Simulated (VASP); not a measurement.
Calculation: RPBE GGA, VASP's PBE PAW potentials (set 64) (plane waves; VASP).

The input files of a VASP run:

### KPOINTS
```
k-points along high-symmetry lines
15
Line-mode
Reciprocal
  0.000000   0.000000   0.000000 ! GAMMA
  0.500000   0.000000   0.500000 ! X

  0.500000   0.000000   0.500000 ! X
  0.625000   0.250000   0.625000 ! U

  0.375000   0.375000   0.750000 ! K
  0.000000   0.000000   0.000000 ! GAMMA

  0.000000   0.000000   0.000000 ! GAMMA
  0.500000   0.500000   0.500000 ! L

  0.500000   0.500000   0.500000 ! L
  0.500000   0.250000   0.750000 ! W

  0.500000   0.250000   0.750000 ! W
  0.500000   0.000000   0.500000 ! X
```

### POSCAR
```
VN
1
   -0.0000000000     2.0730426379     2.0730426379
    2.0730426379     0.0000000000     2.0730426379
    2.0730426379     2.0730426379    -0.0000000000
V N
1 1
Direct
  0.0000000000   0.0000000000   0.0000000000
  0.5000000000   0.5000000000   0.5000000000
```

INCAR:
```
ISMEAR=0
GGA=RP   # RPBE
NELM=100   # most electronic steps
LWAVE=.False.
PREC=Accurate
LMAXMIX=4   # l cut-off of mixed one-centre charges
LASPH=.True.
SYSTEM=VN
EDIFF=1E-7   # SCF stop (eV)
LCHARG=.False.
ICHARG=11   # fixed density
LREAL=.False.
SIGMA=0.05
ENCUT=520   # plane-wave cut-off (eV)
ALGO=Normal   # blocked Davidson
LORBIT=11
```

POTCAR, in this order: V_sv N (PBE.64 set). Program: vasp_std. Read from the step before: CHGCAR.

What VASP printed:

**OUTCAR**
```
 ion  position               nearest neighbor table
   1  0.000  0.000  0.000-   2 2.07   2 2.07   2 2.07   2 2.07   2 2.07   2 2.07
   2  0.500  0.500  0.500-   1 2.07   1 2.07   1 2.07   1 2.07   1 2.07   1 2.07
  LATTYP: Found a face centered cubic cell.
 ALAT       =     4.1460852758
 Subroutine PRICEL returns:
 Original cell was already a primitive cell.
 Subroutine GETGRP returns: Found 48 space group operations
The static configuration has the point symmetry O_h .
The dynamic configuration has the point symmetry O_h .
 Subroutine INISYM returns: Found 48 space group operations
   k-points           NKPTS =     90   k-points in BZ     NKDIM =     90   number of bands    NBANDS=     13
   number of dos      NEDOS =    301   number of ions     NIONS =      2
   total plane-waves  NPLWV =  13824
   dimension x,y,z NGX =    24 NGY =   24 NGZ =   24
   dimension x,y,z NGXF=    48 NGYF=   48 NGZF=   48
   ions per type =               1   1
   PREC   = accura    normal or accurate (medium, high low for compatibility)
   ISTART =      0    job   : 0-new  1-cont  2-samecut
   ICHARG =     11    charge: 1-file 2-atom 10-const
   ISPIN  =      1    spin polarized calculation?
   LNONCOLLINEAR =      F non collinear calculations
   LSORBIT =      F    spin-orbit coupling
   INIWAV =      1    electr: 0-lowe 1-rand  2-diag
   ENCUT  =  520.0 eV  38.22 Ry    6.18 a.u.   5.45  5.45  5.45*2*pi/ulx,y,z
...
```

**OSZICAR**
```
       N       E                     dE             d eps       ncg     rms          rms(c)
DAV:   1     0.144194479642E+03    0.14419E+03   -0.10413E+04  2340   0.160E+03
DAV:   2    -0.108126810768E+02   -0.15501E+03   -0.14955E+03  2575   0.416E+02
DAV:   3    -0.163446181741E+02   -0.55319E+01   -0.54166E+01  2462   0.815E+01
DAV:   4    -0.164175463089E+02   -0.72928E-01   -0.72864E-01  2500   0.876E+00
DAV:   5    -0.164185509134E+02   -0.10046E-02   -0.10046E-02  2497   0.927E-01
DAV:   6    -0.164185675856E+02   -0.16672E-04   -0.16672E-04  2534   0.105E-01
DAV:   7    -0.164185678452E+02   -0.25953E-06   -0.25796E-06  2488   0.140E-02
DAV:   8    -0.164185678499E+02   -0.47617E-08   -0.49848E-08  1504   0.207E-03
   1 F= -.16418568E+02 E0= -.16416880E+02  d E =-.337525E-02
```

**OUTCAR**
```
 val. band max:       11.3238482194   @ k =   0.2500   0.2500   0.2500

 cond. band min:      11.3493725817   @ k =   0.1071   0.0000   0.1071



 k-point     1 :       0.0000    0.0000    0.0000
  band No.  band energies     occupation
      1     -53.7678      2.00000
      2     -27.3385      2.00000
      3     -27.3385      2.00000
      4     -27.3385      2.00000
      5      -6.0883      2.00000
      6       9.6203      2.00000
      7       9.6203      2.00000
      8       9.6203      2.00000
      9      10.3262      2.00000
     10      10.3262      2.00000
     11      10.3262      2.00000
     12      11.3646      0.54719
     13      11.3646      0.54718

 k-point     2 :       0.0357    0.0000    0.0357
  band No.  band energies     occupation
      1     -53.7667      2.00000
      2     -27.3439      2.00000
      3     -27.3403      2.00000
      4     -27.3403      2.00000
      5      -6.0545      2.00000
      6       9.2193      2.00000
      7       9.4445      2.00000
      8       9.4445      2.00000
      9      10.2921      2.00000
     10      10.5327      2.00000
     11      10.5327      2.00000
     12      11.3757      0.35991
     13      11.7283      0.00000

 k-point     3 :       0.0714    0.0000    0.0714
  band No.  band energies     occupation
      1     -53.7634      2.00000
      2     -27.3602      2.00000
      3     -27.3459      2.00000
      4     -27.3459      2.00000
      5      -5.9556      2.00000
      6       8.4521      2.00000
      7       9.1428      2.00000
      8       9.1428      2.00000
      9      10.1927      2.00000
     10      10.9227      2.00000
     11      10.9227      2.00000
     12      11.4084      0.06547
     13      12.3818      0.00000

 k-point     4 :       0.1071    0.0000    0.1071
  band No.  band energies     occupation
      1     -53.7582      2.00000
      2     -27.3861      2.00000
      3     -27.3548      2.00000
      4     -27.3548      2.00000
...
```

The density is held fixed in this step, so its total energy and stress have no physical meaning.

The compound is VN in the rock salt structure, which distorts at low temperature. It was relaxed first. The run is not spin-polarised, so no magnetic state was tried. VASP warned that the highest band is occupied, so more bands are needed.
